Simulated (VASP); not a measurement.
# A VASP study of MnS (PBE + D3(BJ) + U): structure first, properties next, part 6 of 11

What structure does MnS take at this level, and what are its properties? The start is a cell from a database of measured crystal structures.

VASP 6.6.1, plane waves and PAW; the level of theory is named at each step.

Still holding for the runs below: The magnetic order is the lowest of the few collinear ones that converged above; longer or canted patterns were not tried. The cell is doubled for it, so bands and modes from the zone boundary of the chemical cell fold onto Γ and the labels are those of the larger cell.

So far, gap on the k-mesh (eV): step 2 (magnetic order: ferromagnetic) 0.312; step 3 (magnetic order: antiferromagnetic, q = (0, 0, 1/2)) 2.08; step 6 (relaxing cell and atoms (PBE + D3(BJ) + U)) 1.99.

The database entry behind the starting cell differs from later determinations by our own check (an axis about 0.2 % short against later determinations), so it need not match the best structure at ambient conditions.

## (8) Single point with fields (PBE + D3(BJ) + U)

Level of this step: PBE with D3(BJ), DFT+U (Mn d 3 eV), spin-polarised from an antiferromagnetic start; plane waves and PAW (Mn_pv, S) (VASP).

A single point on the relaxed cell gives a clean self-consistent state, with density, ELF and potential written out.

Input file INCAR:

```
SYSTEM = MnS
PREC = Accurate
ENCUT = 400
EDIFF = 1E-06
NELM = 100
ISMEAR = 0
SIGMA = 0.05
LREAL = .FALSE.
ALGO = Normal
GGA = PE
IVDW = 12
NBANDS = 27
ISPIN = 2
MAGMOM = 4.45 -4.45 0 0
LDAU = .TRUE.
LDAUTYPE = 2
LDAUL = 2 -1
LDAUU = 3 0
LDAUJ = 0 0
LDAUPRINT = 1
LASPH = .TRUE.
LMAXMIX = 4
LORBIT = 11
LWAVE = .FALSE.
LCHARG = .TRUE.
ISIF = 2
LELF = .TRUE.
LVHAR = .TRUE.
```

Input file POSCAR:

```
MnS
1.0
    0.0000000000      2.5785971739      2.5785971739
    2.5785971739      0.0000000000      2.5785971739
    5.1417485463      5.1417485463      0.0154458016
Mn S
2 2
Direct
    0.0000000000      0.0000000000      0.0000000000
    0.0000000000      0.0000000000      0.5000000000
    0.5000000000      0.5000000000      0.2500000000
    0.5000000000      0.5000000000      0.7500000000
```

Input file KPOINTS:

```
Automatic mesh
0
Gamma
8 8 8
0 0 0
```

The projector-augmented-wave data sets are Mn_pv and S (PBE family, release 64).

The run is started by

```sh
> mpirun -np 4 vasp_std
```

Log:

```text
[banner, memory and clock lines left out]
running    4 mpi-ranks, on    1 nodes
 distrk:  each k-point on    4 cores,    1 groups
 distr:  one band on    1 cores,    4 groups

 POSCAR found type information on POSCAR MnS
 POSCAR found :  2 types and       4 ions
 LDA part: xc-table for (Slater+PW92), standard interpolation
|                                                                             |
|           W    W    AA    RRRRR   N    N  II  N    N   GGGG   !!!           |
|           W    W   A  A   R    R  NN   N  II  NN   N  G    G  !!!           |
|           W    W  A    A  R    R  N N  N  II  N N  N  G       !!!           |
|           W WW W  AAAAAA  RRRRR   N  N N  II  N  N N  G  GGG   !            |
|           WW  WW  A    A  R   R   N   NN  II  N   NN  G    G                |
|           W    W  A    A  R    R  N    N  II  N    N   GGGG   !!!           |
|                                                                             |
|     The number of bands has been changed from the values supplied in        |
|     The orbitals not found in the WAVECAR file will be initialized with     |
|     random numbers, which is usually adequate. For correlated               |
|     calculations, however, you should redo the groundstate calculation.     |
|     I found NBANDS = 27. Now, NBANDS = 28.                                  |
|                                                                             |

 POSCAR, INCAR and KPOINTS ok, starting setup
 FFT: planning ... GRIDC
 FFT: planning ... GRID_SOFT
 FFT: planning ... GRID
 WAVECAR not read
 entering main loop
       N       E                     dE             d eps       ncg     rms          rms(c)
DAV:   1     0.338186698024E+03    0.33819E+03   -0.18389E+04  8064   0.122E+03
DAV:   2    -0.185448891517E+01   -0.34004E+03   -0.32695E+03  7412   0.369E+02
DAV:   3    -0.259617638379E+02   -0.24107E+02   -0.23747E+02  8344   0.105E+02
DAV:   4    -0.265612205527E+02   -0.59946E+00   -0.59778E+00  8580   0.167E+01
DAV:   5    -0.265719174432E+02   -0.10697E-01   -0.10694E-01  8584   0.248E+00    0.159E+01
DAV:   6    -0.257713373622E+02    0.80058E+00   -0.14911E+01  8052   0.394E+01    0.157E+01
DAV:   7    -0.264309159032E+02   -0.65958E+00   -0.23719E+00  7792   0.119E+01    0.946E+00
DAV:   8    -0.264540421761E+02   -0.23126E-01   -0.25288E-01  8236   0.435E+00    0.501E+00
DAV:   9    -0.264669871568E+02   -0.12945E-01   -0.35794E-02  8040   0.173E+00    0.469E-01
DAV:  10    -0.264723024570E+02   -0.53153E-02   -0.77245E-03  8848   0.123E+00    0.255E-01
DAV:  11    -0.264727742074E+02   -0.47175E-03   -0.11317E-03  9044   0.249E-01    0.158E-01
DAV:  12    -0.264728916789E+02   -0.11747E-03   -0.32018E-04  8572   0.104E-01    0.722E-02
DAV:  13    -0.264729058584E+02   -0.14180E-04   -0.22381E-05  8012   0.398E-02    0.295E-02
DAV:  14    -0.264729036291E+02    0.22294E-05   -0.13489E-05  8152   0.203E-02    0.111E-02
DAV:  15    -0.264729039140E+02   -0.28492E-06   -0.73427E-06  9064   0.140E-02
   1 F= -.28165292E+02 E0= -.28165292E+02  d E =-.322637E-19  mag=     0.0000
```

Elapsed: 34 s, on 4 MPI ranks of Intel Xeon Platinum 8559C (Emerald Rapids), shared host; peak memory 0.66 GiB.

From OUTCAR (step 8):

```text
   k-points           NKPTS =     65   k-points in BZ     NKDIM =     65   number of bands    NBANDS=     28

   NELECT =      38.0000    total number of electrons

atom =   1  type =  1  l = 2

 onsite density matrix

spin component  1

  0.9257 -0.0001 -0.0013 -0.0001  0.0000
 -0.0001  0.9257 -0.0007  0.0001  0.0011
 -0.0013 -0.0007  0.9466 -0.0007 -0.0000
 -0.0001  0.0001 -0.0007  0.9257 -0.0011
  0.0000  0.0011 -0.0000 -0.0011  0.9466

spin component  2

 occupancies and eigenvectors

  o =  0.0197  v =  0.0000  0.0000  0.0000  0.0000  0.0000  0.0004  0.7072 -0.0000 -0.7068  0.0162      0.0000  0.0000  0.0000  0.0000  0.0000  0.0000  0.0000  0.0000  0.0000  0.0000
  o =  0.0197  v =  0.0000  0.0000  0.0000  0.0000  0.0000 -0.8164 -0.4079  0.0162 -0.4085  0.0000      0.0000  0.0000  0.0000  0.0000  0.0000  0.0000  0.0000  0.0000  0.0000  0.0000
  o =  0.0199  v =  0.0000  0.0000  0.0000  0.0000  0.0000  0.5774 -0.5774 -0.0000 -0.5774  0.0000      0.0000  0.0000  0.0000  0.0000  0.0000  0.0000  0.0000  0.0000  0.0000  0.0000
  o =  0.1089  v =  0.0000  0.0000  0.0000  0.0000  0.0000 -0.0133 -0.0066 -0.9999 -0.0066  0.0001      0.0000  0.0000  0.0000  0.0000  0.0000  0.0000  0.0000  0.0000  0.0000  0.0000
  o =  0.1089  v =  0.0000  0.0000  0.0000  0.0000  0.0000  0.0000 -0.0115  0.0001  0.0115  0.9999      0.0000  0.0000  0.0000  0.0000  0.0000  0.0000  0.0000  0.0000  0.0000  0.0000
  o =  0.9254  v = -0.0000  0.7051 -0.0000 -0.7051 -0.0754  0.0000  0.0000  0.0000  0.0000  0.0000      0.0000  0.0000  0.0000  0.0000  0.0000  0.0000  0.0000  0.0000  0.0000  0.0000
  o =  0.9254  v =  0.8142  0.4071  0.0754  0.4071 -0.0000  0.0000  0.0000  0.0000  0.0000  0.0000      0.0000  0.0000  0.0000  0.0000  0.0000  0.0000  0.0000  0.0000  0.0000  0.0000
  o =  0.9259  v =  0.5774 -0.5774  0.0000 -0.5774  0.0000  0.0000  0.0000  0.0000  0.0000  0.0000      0.0000  0.0000  0.0000  0.0000  0.0000  0.0000  0.0000  0.0000  0.0000  0.0000
  o =  0.9468  v = -0.0616 -0.0308  0.9972 -0.0308  0.0000  0.0000  0.0000  0.0000  0.0000  0.0000      0.0000  0.0000  0.0000  0.0000  0.0000  0.0000  0.0000  0.0000  0.0000  0.0000
  o =  0.9468  v =  0.0000  0.0533 -0.0000 -0.0533  0.9972  0.0000  0.0000  0.0000  0.0000  0.0000      0.0000  0.0000  0.0000  0.0000  0.0000  0.0000  0.0000  0.0000  0.0000  0.0000

atom =   2  type =  1  l = 2

 onsite density matrix

spin component  1

spin component  2

 occupancies and eigenvectors

  o =  0.0197  v =  0.0003  0.7072 -0.0000 -0.7069  0.0162  0.0000  0.0000  0.0000  0.0000  0.0000      0.0000  0.0000  0.0000  0.0000  0.0000  0.0000  0.0000  0.0000  0.0000  0.0000
  o =  0.0197  v = -0.8164 -0.4080  0.0162 -0.4084  0.0000  0.0000  0.0000  0.0000  0.0000  0.0000      0.0000  0.0000  0.0000  0.0000  0.0000  0.0000  0.0000  0.0000  0.0000  0.0000
  o =  0.0199  v =  0.5774 -0.5774 -0.0000 -0.5774  0.0000  0.0000  0.0000  0.0000  0.0000  0.0000      0.0000  0.0000  0.0000  0.0000  0.0000  0.0000  0.0000  0.0000  0.0000  0.0000
  o =  0.1089  v = -0.0133 -0.0066 -0.9999 -0.0066  0.0001  0.0000  0.0000  0.0000  0.0000  0.0000      0.0000  0.0000  0.0000  0.0000  0.0000  0.0000  0.0000  0.0000  0.0000  0.0000
  o =  0.1089  v =  0.0000 -0.0115  0.0001  0.0115  0.9999  0.0000  0.0000  0.0000  0.0000  0.0000      0.0000  0.0000  0.0000  0.0000  0.0000  0.0000  0.0000  0.0000  0.0000  0.0000
  o =  0.9254  v =  0.0000  0.0000  0.0000  0.0000  0.0000  0.0000 -0.7051  0.0000  0.7051  0.0754      0.0000  0.0000  0.0000  0.0000  0.0000  0.0000  0.0000  0.0000  0.0000  0.0000
  o =  0.9254  v =  0.0000  0.0000  0.0000  0.0000  0.0000  0.8142  0.4071  0.0754  0.4071 -0.0000      0.0000  0.0000  0.0000  0.0000  0.0000  0.0000  0.0000  0.0000  0.0000  0.0000
  o =  0.9259  v =  0.0000  0.0000  0.0000  0.0000  0.0000  0.5774 -0.5774  0.0000 -0.5774  0.0000      0.0000  0.0000  0.0000  0.0000  0.0000  0.0000  0.0000  0.0000  0.0000  0.0000
  o =  0.9468  v =  0.0000  0.0000  0.0000  0.0000  0.0000 -0.0616 -0.0308  0.9972 -0.0308  0.0000      0.0000  0.0000  0.0000  0.0000  0.0000  0.0000  0.0000  0.0000  0.0000  0.0000
  o =  0.9468  v =  0.0000  0.0000  0.0000  0.0000  0.0000  0.0000  0.0533 -0.0000 -0.0533  0.9972      0.0000  0.0000  0.0000  0.0000  0.0000  0.0000  0.0000  0.0000  0.0000  0.0000

 E-fermi :   6.6118

 spin component 1
 k-point     1 :       0.0000    0.0000    0.0000
  band No.  band energies     occupation
    ...
     15       5.2654      1.00000
     16       5.2654      1.00000
     17       5.3727      1.00000
     18       5.3727      1.00000
     19       5.4163      1.00000
     20       9.0595      0.00000
     21       9.0595      0.00000
     22       9.1298      0.00000
     23       9.5936      0.00000
     24      10.1504      0.00000
    ...

 k-point     2 :       0.1250    0.0000    0.0000
  band No.  band energies     occupation
    ...
     15       4.3429      1.00000
     16       4.5912      1.00000
     17       4.7436      1.00000
     18       5.7761      1.00000
     19       5.8283      1.00000
     20       8.9011      0.00000
     21       9.1725      0.00000
     22       9.2332      0.00000
     23       9.7871      0.00000
     24       9.8110      0.00000
    ...

 Edisp (eV)   -1.69239

  Total      -0.02743    -0.02743    -0.02743    -0.03672     0.03672     0.03672
  in kB      -0.64377    -0.64377    -0.64377    -0.86166     0.86166     0.86166
  external pressure =       -0.64 kB  Pullay stress =        0.00 kB

 POSITION                                       TOTAL-FORCE (eV/Angst)
 -----------------------------------------------------------------------------------
      0.00000      0.00000      0.00000        -0.000000      0.000000     -0.000000
      2.57087      2.57087      0.00772        -0.000000     -0.000000     -0.000000
      2.57474      2.57474      2.58246        -0.000000      0.000000      0.000000
      5.14561      5.14561      2.59018         0.000000     -0.000000     -0.000000
 -----------------------------------------------------------------------------------
    total drift:                                0.000000      0.000000     -0.000000

  FREE ENERGIE OF THE ION-ELECTRON SYSTEM (eV)
  ---------------------------------------------------
  free  energy   TOTEN  =       -28.1652920591 eV

  energy  without entropy=      -28.1652920591  energy(sigma->0) =      -28.16529206

[... 13 parts as in an earlier step ...]

[... 7 further parts left out ...]
```

With spin, VASP writes an ELF for each channel.

This step gave:

- bands: 28
- Fermi energy: 6.612 eV

Valence electrons inside each PAW sphere by angular momentum. Sphere charges, by row:

```tsv
atom	s (e)	p (e)	d (e)	tot (e)
Mn1	0.219	6.176	4.929	11.32
Mn2	0.219	6.176	4.929	11.32
S3	1.322	2.461	0	3.783
S4	1.322	2.461	0	3.783
```

Spin density in the ac plane at fractional y = 0.000, with atoms of Mn within 0.2 Å of it.

Ten even steps from '_' (-6.7 e/Å³) to '@' (6.6 e/Å³), each cell a mean:
```
@@%%**++++++++++++++++++++##
**##**++++++++++++++++++++++
++++++++++++++++++++++++++++
++++++++++++++++++++++++++++
++++++++++++++++++++++++++++
++++++++++++++++++++++++++++
++++++++++++++++++++++++++++
==++++++++++++++++==========
====++++++++++++++==========
========++++++++++======----
::--======++++++++======::..
__..--====++++++++======::__
__..--======++++++++======::
------======++++++++++======
============++++++++++++====
============++++++++++++++==
++++======++++++++++++++++++
++++++++++++++++++++++++++++
++++++++++++++++++++++++++++
++++++++++++++++++++++++++++
++++++++++++++++++++++++++++
++++++++++++++++++++++++****
##**++++++++++++++++++++##%%
@@%%**++++++++++++++++++##@@
```
Columns run along a (3.6 Å), rows up along c (7.3 Å). Atoms in or near the plane, at fractional coordinates: Mn at (0.00, 0.00), Mn at (0.00, 0.50).

ELF of up spins in the ac plane at fractional y = 0.000, with atoms of Mn within 0.2 Å of it. It is the smooth field of the valence electrons, not physical close to the nuclei.

Ten even steps from '_' (0.01) to '@' (0.32), each cell a mean:
```
....**##--::--------::==##++
##**%%##==::--++++++--::==##
++**##++--::==**%%%%**==::--
::----::::::--++%%@@@@**--::
::::----::::--==**%%@@##++--
----==++++==----==++****==--
----++##%%##++--------------
::--++##@@@@##==--::::::::::
--::--++%%@@%%++--::--==++++
##++----==****++--::==##%%##
==##**::::--====--::==%%**::
__::##++::::------::--##**..
__..**##--::--------::++##++
####%%##==::--++++++--::==##
++####++--::==**%%%%**==::--
::::--::::::--++%%@@@@**==::
::::----::::--==**%%@@##++--
----==++++==----==++****==--
----++##%%##++--------------
::--++##@@@@##==--::::::::::
--::--++%%@@%%++--::--++++++
##++----++****++--::==##%%%%
==##**--::--====--::==%%**::
__--##++::::------::--##**__
```
Columns run along a (3.6 Å), rows up along c (7.3 Å). Atoms in or near the plane, at fractional coordinates: Mn at (0.00, 0.00), Mn at (0.00, 0.50).

Electrostatic potential energy in the ac plane at fractional y = 0.000, with atoms of Mn within 0.2 Å of it. With pseudopotentials it is smooth inside the atoms' cores, unlike the true potential.

Ten even steps from '_' (-50 eV) to '@' (3 eV), each cell a mean:
```
____..==##@@@@@@@@@@@@**--__
......==##@@@@@@@@@@@@%%**--
++====++##@@@@@@@@@@@@@@@@##
%%%%##%%%%@@@@@@@@@@@@@@@@@@
@@@@@@@@@@@@@@@@@@@@@@@@@@@@
@@@@@@@@@@@@@@@@@@@@@@@@@@@@
@@@@@@@@@@@@@@@@@@@@@@@@@@@@
@@@@@@@@@@@@@@@@@@@@@@%%%%%%
##%%@@@@@@@@@@@@@@@@##**++**
--++%%@@@@@@@@@@@@%%**--::::
__::++%%@@@@@@@@@@%%**::____
____::++%%@@@@@@@@@@##--..__
____..==##@@@@@@@@@@%%**::__
....::==##@@@@@@@@@@@@%%**--
++====++##@@@@@@@@@@@@@@%%##
%%%%##%%%%@@@@@@@@@@@@@@@@@@
@@@@@@@@@@@@@@@@@@@@@@@@@@@@
@@@@@@@@@@@@@@@@@@@@@@@@@@@@
@@@@@@@@@@@@@@@@@@@@@@@@@@@@
@@@@@@@@@@@@@@@@@@@@@@%%%%@@
##%%@@@@@@@@@@@@@@%%##**++++
--++%%@@@@@@@@@@@@%%**--::::
__::==%%@@@@@@@@@@%%**--____
____::++%%@@@@@@@@@@##--..__
```
Columns run along a (3.6 Å; values clipped at the 3rd and 97th percentile), rows up along c (7.3 Å). Atoms in or near the plane, at fractional coordinates: Mn at (0.00, 0.00), Mn at (0.00, 0.50).

In this run the pressure is -0.06 GPa, small enough to go on.

[end of part 6 of 11]

[Lines on the potential files, build, host, timing and source positions are cut from VASP's logs without a mark.]

[Logs are printed without paths, hosts, clocks, repeated set-up lines and the standing remarks that a program may print on its own settings, such as how far it seeks lower states.]

[Hosts, paths, dates, database ids (printed as entryN), source tags and the programs' standing remarks are cut or masked in the printed files.]

[A measured line is paired with the nearest computed mode of its activity, which favours agreement.]

[In band tables of VASP the shares of atoms and orbitals are scaled to a sum of 1 inside the atoms' spheres.]
